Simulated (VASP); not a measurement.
Calculation: PBEsol GGA, VASP's PBE PAW potentials (set 64) (plane waves; VASP).

The input files of a VASP run:

INCAR:
```
! general
SYSTEM = SiO2(110) slab
PREC   = Normal
ENCUT  = 450   ! plane-wave cut-off (eV)
LREAL  = Auto
LASPH  = .True.   ! aspherical one-centre terms

! electronic loop
EDIFF  = 1E-6
NELM   = 100   ! most electronic steps
NELMIN = 4
ALGO   = Normal   ! blocked Davidson

! smearing
ISMEAR = 0
SIGMA  = 0.05

! functional
GGA    = PS

! output
LWAVE  = .False.
LCHARG = .False.
LORBIT = 11   ! lm-projected
LVHAR  = .True.

! other
LDIPOL = .True.
IDIPOL = 3
DIPOL  = 0.5 0.5 0.5
```

### POSCAR
```
SiO2(110) slab
5.9308760
  0.9999999660   0.0000000000   0.0000000000
  0.0000000000   0.4525732835   0.0000000000
  0.0000000000   0.0000000000   4.5374640695
O Si
16 8
Cart
  0.2499999915   0.0000000000   1.3139843626
  0.7499999745   0.0000000000   1.8321149299
  0.5650406803   0.2262866417   1.4985978835
  0.9349592687   0.2262866417   1.4985978835
  0.2499999915   0.0000000000   1.7049100595
  0.2499999915   0.0000000000   2.3169323930
  0.0540811539   0.2262866417   2.0153682584
  0.4459188291   0.2262866417   2.0153682584
  0.7499999745   0.0000000000   2.2205316765
  0.7499999745   0.0000000000   2.8325540099
  0.5540811368   0.2262866417   2.5220958110
  0.9459188121   0.2262866417   2.5220958110
  0.2499999915   0.0000000000   2.7053491396
  0.0650406973   0.2262866417   3.0388661859
  0.4349592857   0.2262866417   3.0388661859
  0.7499999745   0.0000000000   3.2234797069
  0.7499999745   0.0000000000   1.5463431636
  0.2499999915   0.2262866417   1.4825157760
  0.2499999915   0.0000000000   1.9997755395
  0.7499999745   0.2262866417   2.0331402352
  0.7499999745   0.0000000000   2.5376885300
  0.2499999915   0.2262866417   2.5043238343
  0.2499999915   0.0000000000   2.9911209058
  0.7499999745   0.2262866417   3.0549482935
```

File KPOINTS:
```
Automatic mesh
0
Gamma
4 7 1
0 0 0
```

POTCAR, in this order: O Si (PBE.64 set). Program: vasp_std. Read from the step before: WAVECAR.

At this cut-off the stress carries a Pulay error, which pulls relaxed volumes low.

Task: What does the run give for the energy per atom (σ→0), band gap (on the k-mesh)?

Result: 
The energy per atom (σ→0) is -8.056 eV/atom and the band gap (on the k-mesh) is 3.88 eV.

**OSZICAR**
```
       N       E                     dE             d eps       ncg     rms          rms(c)
DAV:   1    -0.193350008967E+03   -0.19335E+03   -0.21808E-06  1632   0.153E-02    0.114E-03
DAV:   2    -0.193350008924E+03    0.42848E-07   -0.84267E-07  1368   0.496E-03    0.118E-03
DAV:   3    -0.193350008878E+03    0.46140E-07   -0.14257E-07  1264   0.247E-03    0.988E-04
DAV:   4    -0.193350008831E+03    0.47152E-07   -0.63736E-08  1160   0.243E-03
   1 F= -.19335001E+03 E0= -.19335001E+03  d E =-.474593E-12
```

The cell is a thin slab with vacuum, built from SiO2 (rutile, stishovite, a high-pressure form): (110) face.
